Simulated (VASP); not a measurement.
Input:

```yaml
crystal:
  lattice:
    - [3.85554, 0.00000, 0.00000]
    - [0.00000, 3.85554, 0.00000]
    - [0.00000, 0.00000, 3.85554]
  atoms:
    - { symbol: Tl, position: [0.00000, 0.00000, 0.00000] }
    - { symbol: Cl, position: [0.50000, 0.50000, 0.50000] }
```

The numbers are results of HSEsol screened hybrid, VASP's PBE PAW potentials (set 64) (plane waves; VASP 6.6.1), not measurements. Run with 520 eV cut-off, 6×6×6 Γ-centred mesh, Gaussian smearing of 0.050 eV, potentials Tl_d Cl.

Task: Give the stress tensor in GPa (positive for a compressed cell).

Result: 
```
-1.47   0.00   0.00
 0.00  -1.47   0.00
 0.00   0.00  -1.47
```
The pressure is its mean diagonal, -1.47 GPa.

The compound is TlCl in the CsCl type structure. This cell is one point of a volume scan, at 0.97 of the reference volume. The cell's shape comes from a PBE relaxation.
